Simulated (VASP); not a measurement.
A run of VASP 6.6.1 is set up as follows.

The input POSCAR:

```
GaWSe2N
1.0
    3.2384901340      0.0000000000      0.0000000000
   -1.6192450670      2.8046147259      0.0000000000
    0.0000000000      0.0000000000     21.5600000000
Se W Ga N
2 1 1 1
Direct
    0.6666666667      0.3333333333      0.3461359219
    0.6666666667      0.3333333333      0.5026962856
    0.3333333333      0.6666666667      0.4243569499
    0.0000000000      0.0000000000      0.6539774505
    0.3333333333      0.6666666667      0.6544660451
```

File INCAR.step1:

```
SYSTEM = GaWSe2N
ALGO     = Normal         ! electronic algorithm
DIPOL    = 0.5 0.5 0.516
EDIFF    = 1E-4           ! SCF threshold, eV
ENCUT    = 520            ! plane-wave cutoff, eV
GGA      = PE             ! functional
IDIPOL   = 3            
ISMEAR   = 0              ! smearing method
LASPH    = .True.         ! aspherical terms in the spheres
LCHARG   = .False.        ! write CHGCAR
LDIPOL   = .True.       
LREAL    = .False.        ! projectors in reciprocal space
LWAVE    = .True.         ! write WAVECAR
NBANDS   = 30             ! bands
NELM     = 100            ! most SCF steps
PREC     = Accurate       ! precision mode
SIGMA    = 0.04           ! smearing width, eV
```

The input INCAR.step2:

```
SYSTEM = GaWSe2N
ALGO     = Normal         ! electronic algorithm
BPARAM   = 11.95        
CPARAM   = 0.0093       
DIPOL    = 0.5 0.5 0.516
EDIFF    = 1E-6           ! SCF threshold, eV
ENCUT    = 520            ! plane-wave cutoff, eV
IDIPOL   = 3            
ISIF     = 2              ! what is computed and relaxed
ISMEAR   = 0              ! smearing method
ISTART   = 1            
IVDW_NL  = 2            
LASPH    = .True.         ! aspherical terms in the spheres
LCHARG   = .True.         ! write CHGCAR
LDIPOL   = .True.       
LELF     = .True.         ! ELF
LMIXTAU  = .True.       
LREAL    = .False.        ! projectors in reciprocal space
LUSE_VDW = .True.       
LVACPOTAV= .True.       
LVHAR    = .True.       
LWAVE    = .False.        ! write WAVECAR
METAGGA  = R2SCAN         ! meta-GGA
NBANDS   = 30             ! bands
NELM     = 100            ! most SCF steps
PREC     = Accurate       ! precision mode
SIGMA    = 0.04           ! smearing width, eV
```

Contents of KPOINTS:

```
k-points
0
Gamma
  12 12 1
  0 0 0
```

Potentials or basis: VASP PAW PBE potentials, release 64 (Se, W_sv, Ga_d, N).

Run with:

```console
$ cat potpaw_PBE.64/Se/POTCAR potpaw_PBE.64/W_sv/POTCAR potpaw_PBE.64/Ga_d/POTCAR potpaw_PBE.64/N/POTCAR > POTCAR
$ cp INCAR.step1 INCAR
$ mpirun -np 1 vasp_std > vasp.out
$ cp INCAR.step2 INCAR
$ mpirun -np 1 vasp_std > vasp.out
```

**Question.** Estimate the largest force.

**Answer.** 0.094 eV/Å.

**Question.** What does it give for the ionisation potential of the upper face?

**Answer.** 5.29 eV.

**Question.** Estimate the band gap on the k mesh.

**Answer.** 1.80 eV, indirect (least direct gap 1.98 eV).

Forces on the atoms (eV/Å):
```
Se   0.000  0.000 -0.082
Se   0.000  0.000  0.094
W    0.000  0.000  0.002
Ga   0.000  0.000 -0.023
N    0.000  0.000  0.008
```

Caveat: the PAW data sets were made with another functional, which shifts forces and pressure a little; spin-orbit coupling is left out, which moves the levels of the heavy elements. r2SCAN opens gaps a little over a GGA but as a rule still falls short of measured ones.

Run time: the VASP run behind this (5 atoms in its input) took 7.6 min of wall time on one MPI rank of Intel Xeon Platinum 8559C (Emerald Rapids). The host was shared with other jobs, which can slow a run.
